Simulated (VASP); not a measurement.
Relaxed, unreconstructed slabs of CdO (rock salt). These are PBEsol GGA, VASP's PBE PAW potentials (set 64) (plane waves; VASP) values and carry that method's errors.

Slab and bulk use different k-meshes, so the surface energy is good to a few per cent at best.

Order the faces (100) [8 atoms], (110) [12 atoms] by surface energy, lowest first.

(100) [8 atoms] (0.68 J/m²), (110) [12 atoms] (1.34 J/m²)

And what are their work functions?

(100) [8 atoms] 4.98 eV, (110) [12 atoms] 4.99 eV. Both are taken from the Fermi level of slabs that PBEsol makes metallic, whereas real CdO is a semiconductor.

Runs of the series that failed, ran out of time, didn't relax or are held back are left out, and each face is given by its thickest slab.

The cell is a thin slab with vacuum, built from CdO (rock salt).
